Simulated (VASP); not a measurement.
Input for VASP

**POSCAR**
```
GdN
1
    0.0000000000     2.5398000000     2.5398000000
    2.5398000000     0.0000000000     2.5398000000
    2.5398000000     2.5398000000     0.0000000000
Gd N
1 1
Direct
  0.0000000000   0.0000000000   0.0000000000
  0.5000000000   0.5000000000   0.5000000000
```

**KPOINTS**
```
Automatic mesh
0
Gamma
2 2 2
0 0 0
```

INCAR:
```
SYSTEM = GdN
PREC = Accurate
ENCUT = 520
EDIFF = 1E-6
NELM = 25
ALGO = VeryFast
LREAL = .FALSE.
LASPH = .TRUE.
ISMEAR = 0
SIGMA = 0.05
GGA = PE
LMAXMIX = 6
LWAVE = .FALSE.
LCHARG = .FALSE.
ISIF = 2
HFSCREEN = 0.2
AEXX = 0.25
LHFCALC = .TRUE.
PRECFOCK = Fast
ISYM = 3
```

POTCAR, in this order: Gd_3 N (PBE.64 set). Program: vasp_std.

What happens when VASP runs on this input?

There is a fault: a hybrid functional was run with ALGO = VeryFast. Convergence was not reached. Against the sound run, the energy per atom (σ→0) rises by 28.972 eV/atom; the pressure decreases by 83.36 GPa.

### standard output
```
 POSCAR found type information on POSCAR GdN
 POSCAR found :  2 types and       2 ions
 Reading from existing POTCAR
 Reading from existing POTCAR
 LDA part: xc-table for (Slater+PW92), standard interpolation
 POSCAR, INCAR and KPOINTS ok, starting setup
 WAVECAR not read
 entering main loop
       N       E                     dE             d eps       ncg     rms          rms(c)
RMM:   1    -0.156446725603E+04   -0.15645E+04   -0.53295E+03    33   0.101E+03
RMM:   2    -0.163519661227E+04   -0.70729E+02   -0.10534E+03    33   0.242E+02
RMM:   3    -0.164124628716E+04   -0.60497E+01   -0.23182E+02    33   0.101E+02
RMM:   4    -0.164622161603E+04   -0.49753E+01   -0.57232E+01    33   0.542E+01
RMM:   5    -0.164586854092E+04    0.35308E+00   -0.16441E+01    33   0.289E+01
RMM:   6    -0.164525239415E+04    0.61615E+00   -0.97621E+00    33   0.197E+01
RMM:   7    -0.164495487601E+04    0.29752E+00   -0.55873E+00    33   0.140E+01
RMM:   8    -0.164474353222E+04    0.21134E+00   -0.44158E+00    33   0.121E+01
RMM:   9    -0.164466629742E+04    0.77235E-01   -0.38962E+00   107   0.103E+01
RMM:  10    -0.164472839569E+04   -0.62098E-01   -0.24350E+00   104   0.613E+00
RMM:  11    -0.164471601834E+04    0.12377E-01   -0.23655E+00   111   0.574E+00
RMM:  12    -0.164474073489E+04   -0.24717E-01   -0.21879E+00   110   0.556E+00    0.286E+01
RMM:  13     0.405313796535E+02    0.16853E+04   -0.52259E+01   130   0.428E+01    0.276E+01
RMM:  14     0.370003857774E+02   -0.35310E+01   -0.14748E+01   112   0.183E+01    0.108E+01
RMM:  15     0.401467263825E+02    0.31463E+01   -0.51891E+00   111   0.111E+01    0.869E+00
RMM:  16     0.380117756235E+02   -0.21350E+01   -0.34572E+00   110   0.924E+00    0.496E+00
RMM:  17     0.400628456869E+02    0.20511E+01   -0.61375E+00   111   0.115E+01    0.636E+00
RMM:  18     0.378780798559E+02   -0.21848E+01   -0.45200E+00   112   0.102E+01    0.427E+00
RMM:  19     0.400947265618E+02    0.22166E+01   -0.63299E+00   112   0.116E+01    0.509E+00
RMM:  20     0.378967941283E+02   -0.21979E+01   -0.44205E+00   112   0.101E+01    0.441E+00
RMM:  21     0.400893617853E+02    0.21926E+01   -0.62890E+00   112   0.116E+01    0.476E+00
RMM:  22     0.378998104933E+02   -0.21896E+01   -0.44026E+00   113   0.101E+01    0.452E+00
RMM:  23     0.400884821133E+02    0.21887E+01   -0.63022E+00   112   0.116E+01    0.466E+00
RMM:  24     0.378997092485E+02   -0.21888E+01   -0.44015E+00   113   0.101E+01    0.458E+00
RMM:  25     0.400883528119E+02    0.21886E+01   -0.63197E+00   112   0.116E+01

 -----------------------------------------------------------------------------
|                                                                             |
|           W    W    AA    RRRRR   N    N  II  N    N   GGGG   !!!           |
|           W    W   A  A   R    R  NN   N  II  NN   N  G    G  !!!           |
|           W    W  A    A  R    R  N N  N  II  N N  N  G       !!!           |
|           W WW W  AAAAAA  RRRRR   N  N N  II  N  N N  G  GGG   !            |
|           WW  WW  A    A  R   R   N   NN  II  N   NN  G    G                |
|           W    W  A    A  R    R  N    N  II  N    N   GGGG   !!!           |
|                                                                             |
|     The electronic self-consistency was not achieved in the given           |
|     number of steps (NELM). The forces and other quantities evaluated       |
|     might not be reliable so examine the results carefully. If you find     |
|     spurious results, we suggest increasing NELM, if you were close to      |
|     convergence or switching to a different ALGO or adjusting the           |
|     density mixing parameters otherwise.                                    |
|                                                                             |
 -----------------------------------------------------------------------------

   1 F= 0.40088353E+02 E0= 0.40088353E+02  d E =-.364617E-09
```

### OUTCAR
```
------------------------ aborting loop EDIFF was not reached (unconverged)  ----------------------------
  FORCE on cell =-STRESS in cart. coord.  units (eV):
  Direction    XX          YY          ZZ          XY          YZ          ZX
  --------------------------------------------------------------------------------------
  Total      -18.6896245    -18.6896245    -18.6896245     -0.0000000      0.0000000      0.0000000
  in kB     -913.8661825   -913.8661825   -913.8661825     -0.0000000      0.0000000      0.0000000
  external PRESSURE =    -913.8661825 kB  Pullay stress =       0.0000000 kB
  volume of cell :       32.77
      direct lattice vectors                 reciprocal lattice vectors
     0.000000000  2.539800000  2.539800000    -0.196865895  0.196865895  0.196865895
     2.539800000  0.000000000  2.539800000     0.196865895 -0.196865895  0.196865895
     2.539800000  2.539800000  0.000000000     0.196865895  0.196865895 -0.196865895
 POSITION                                       TOTAL-FORCE (eV/Angst)
 -----------------------------------------------------------------------------------
      0.00000      0.00000      0.00000         0.000000     -0.000000      0.000000
      2.53980      2.53980      2.53980         0.000000      0.000000     -0.000000
 -----------------------------------------------------------------------------------
    total drift:                               -0.027229     -0.033873     -0.040330
  FREE ENERGIE OF THE ION-ELECTRON SYSTEM (eV)
  ---------------------------------------------------
  free  energy   TOTEN  =        40.0883528119 eV

  energy  without entropy=       40.0883528123  energy(sigma->0) =       40.08835281

  exchange ACFDT corr.  =        -0.00001788  see jH, gK, PRB 81, 115126
```
(Selected blocks of OUTCAR.)

To mend it, set ALGO = Normal.

The mended run (HSE06 screened hybrid, plane waves, VASP's PBE PAW potentials (set 64)) converges, and its OSZICAR ends with
```
   1 F= -.17855578E+02 E0= -.17855578E+02  d E =-.293264E-11
```

The compound is GdN in the rock salt structure. The cell was not relaxed at this level. The 4f electrons are frozen in the core of the lanthanide potential, so 4f levels, which can set the real gap, and their magnetism are missing.
